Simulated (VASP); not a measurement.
# TiAs (F-43m) in VASP: notebook, part 2 of 2

VASP 6.6.1. Earlier steps stand in the parts before.

## (5) Single point, PBEsol (22.07 Å³/atom)

This run uses another cell than the first one, of 22.07 Å³/atom.

Input file INCAR:

```
SYSTEM = TiAs
ALGO = Normal
EDIFF = 1E-6
ENCUT = 520
GGA = PS
ISIF = 2
ISMEAR = 0
LASPH = .TRUE.
LCHARG = .FALSE.
LREAL = .FALSE.
LWAVE = .FALSE.
NBANDS = 16
NELM = 100
PREC = Accurate
SIGMA = 0.05
```

Input file KPOINTS:

```
k-points
0
G
  10 10 10
  0 0 0
```

Input file POSCAR:

```
TiAs
1.0
    0.0000000000      2.8051973112      2.8051973112
    2.8051973112      0.0000000000      2.8051973112
    2.8051973112      2.8051973112      0.0000000000
Ti As
1 1
Direct
    0.0000000000      0.0000000000      0.0000000000
    0.2500000000      0.2500000000      0.2500000000
```

Potentials or basis: VASP PAW PBE potentials, release 64 (Ti_sv, As).

Command:

```bash
cat potpaw_PBE.64/Ti_sv/POTCAR potpaw_PBE.64/As/POTCAR > POTCAR
mpirun -np 1 vasp_std > vasp.out
```

OUTCAR:

```text
SYSTEM = TiAs
   EDIFF = 1E-6
   ENCUT = 520
   GGA = PS
   ISIF = 2
   ISMEAR = 0
   LASPH = .TRUE.
   LREAL = .FALSE.
   NELM = 100
   PREC = Accurate

 ion  position               nearest neighbor table
   1  0.000  0.000  0.000-   2 2.43   2 2.43   2 2.43   2 2.43
   2  0.250  0.250  0.250-   1 2.43   1 2.43   1 2.43   1 2.43

  LATTYP: Found a face centered cubic cell.
 ALAT       =     5.6103946224

  Lattice vectors:

 A1 = (   0.0000000000,   2.8051973112,   2.8051973112)
 A2 = (   2.8051973112,   0.0000000000,   2.8051973112)
 A3 = (   2.8051973112,   2.8051973112,   0.0000000000)

Analysis of symmetry for initial positions (statically):
=====================================================================
 Subroutine PRICEL returns:
 Original cell was already a primitive cell.

 Routine SETGRP: Setting up the symmetry group for a
 face centered cubic supercell.

 Subroutine GETGRP returns: Found 24 space group operations
 (whereof 24 operations were pure point group operations)
 out of a pool of 48 trial point group operations.

The static configuration has the point symmetry T_d .

Analysis of symmetry for dynamics (positions and initial velocities):
=====================================================================
 Subroutine PRICEL returns:
 Original cell was already a primitive cell.

 Routine SETGRP: Setting up the symmetry group for a
 face centered cubic supercell.

 Subroutine GETGRP returns: Found 24 space group operations
 (whereof 24 operations were pure point group operations)
 out of a pool of 48 trial point group operations.

The dynamic configuration has the point symmetry T_d .

 Subroutine INISYM returns: Found 24 space group operations
 (whereof 24 operations are pure point group operations),
 and found     1 'primitive' translations

----------------------------------------------------------------------------------------

[... 111 lines left out ...]
     AMIX     =   0.40;   BMIX     =  1.00
     AMIX_MAG =   1.60;   BMIX_MAG =  1.00
  volume/ion in A,a.u.               =      22.07       148.97
  Fermi-wavevector in a.u.,A,eV,Ry     =   1.191016  2.250695 19.300136  1.418520
  Thomas-Fermi vector in A             =   2.327088
   LORBIT       =      0    0 simple, 1 ext, 2 COOP (PROOUT), +10 PAW based schemes
   GGA     = PS    functional components
   LHFCALC =     F    Hartree Fock is set to
   AEXX    =    0.0000 exact exchange contribution
   IVDW    =     0    specifies the selected vdW correction
   LEPSILON=     F    determine dielectric tensor
   LRPA    =     F    only Hartree local field effects (RPA)
 non-spin polarized calculation
 Gauss-broadening in eV      SIGMA  =   0.05
  energy-cutoff  :      520.00
  volume of cell :       44.15
 maximum number of plane-waves:      1243
 NGX is ok and might be reduce to    30
   NGX = 15   NGY = 15   NGZ = 15

 number of electron      17.0000007 magnetization

 Free energy of the ion-electron system (eV)
  ---------------------------------------------------
  ext. energy  EPLUGINS =         0.00000000
  ---------------------------------------------------
  free energy    TOTEN  =       -13.88853922 eV

  energy without entropy =      -13.88661382  energy(sigma->0) =      -13.88757652

 E-fermi :   5.1076     XC(G=0): -10.0063

 val. band max:        5.0857546143   @ k =  -0.3000   0.3000   0.1000
 cond. band min:       5.1628965710   @ k =   0.3000   0.2000   0.1000
 fundamental gap:      0.0771419567
 Fermi energy:         5.1075912841

 k-point     1 :       0.0000    0.0000    0.0000
  band No.  band energies     occupation
      1     -52.1192      2.00000
      2     -28.4855      2.00000
      3     -28.4855      2.00000
      4     -28.4855      2.00000
      5      -6.6189      2.00000
      6       2.4941      2.00000
[... 433 lines left out ...]
      3     -28.4986      2.00000
      4     -28.4975      2.00000
      5      -5.5105      2.00000
      6       0.9834      2.00000
[... 8 lines left out ...]
     15      12.2494      0.00000
     16      15.4337      0.00000

 [... further k-points ...]

------------------------ aborting loop because EDIFF is reached ----------------------------------------

  FORCE on cell =-STRESS in cart. coord.  units (eV):
  Direction    XX          YY          ZZ          XY          YZ          ZX
  --------------------------------------------------------------------------------------
  -------------------------------------------------------------------------------------
  Total        1.0735623      1.0735623      1.0735623      0.0000000      0.0000000      0.0000000
  in kB       38.9598800     38.9598800     38.9598800      0.0000000      0.0000000      0.0000000
  external PRESSURE =      38.9598800 kB  Pullay stress =       0.0000000 kB

 VOLUME and BASIS-vectors are now :
 -----------------------------------------------------------------------------
  energy-cutoff  :      520.00
  volume of cell :       44.15
      direct lattice vectors                 reciprocal lattice vectors
     0.000000000  2.805197311  2.805197311    -0.178240582  0.178240582  0.178240582
     2.805197311  0.000000000  2.805197311     0.178240582 -0.178240582  0.178240582
     2.805197311  2.805197311  0.000000000     0.178240582  0.178240582 -0.178240582

 POSITION                                       TOTAL-FORCE (eV/Angst)
 -----------------------------------------------------------------------------------
      0.00000      0.00000      0.00000        -0.000000      0.000000     -0.000000
      1.40260      1.40260      1.40260         0.000000     -0.000000      0.000000
 -----------------------------------------------------------------------------------
    total drift:                                0.000000      0.000000      0.000000

  FREE ENERGIE OF THE ION-ELECTRON SYSTEM (eV)
  ---------------------------------------------------
  free  energy   TOTEN  =       -13.8885392237 eV

  energy  without entropy=      -13.8866138225  energy(sigma->0) =      -13.88757652
```

It took 69 s on 1 thread of AMD EPYC 7R13, shared host; peak memory 0.16 GiB.

What came out:

```yaml
Free_energy: -13.8885 eV
Pressure: 3.9 GPa
Band_gap_on_the_k_mesh: zero (an odd number of electrons rules out a gap without spin polarisation)
```

Caveat: the cell stands under pressure; the PAW data sets were made with another functional, which shifts forces and pressure a little.

## (6) Overview

```tsv
cell	gap on the mesh (eV)	pressure (GPa)
a = 3.647 Å, angles 60.0°, 2 atoms	none	42.8
a = 3.787 Å, angles 60.0°, 2 atoms	none	21.2
a = 3.933 Å, angles 60.0°, 2 atoms	none	6.5
a = 3.967 Å, angles 60.0°, 2 atoms	none	3.9
```

Alike in all rows: task single point; level PBEsol; potentials or basis VASP PAW PBE potentials, release 64 (Ti_sv, As); no spin polarisation; k mesh 10 × 10 × 10; cutoff (eV) 520; smearing gaussian 0.05 eV.

Caveats: the cell stands under pressure; the PAW data sets were made with another functional, which shifts forces and pressure a little.

Absolute energies hang on the potentials; compare differences alone.

The gap in the log of VASP goes by the Fermi energy; the results here count the filled bands.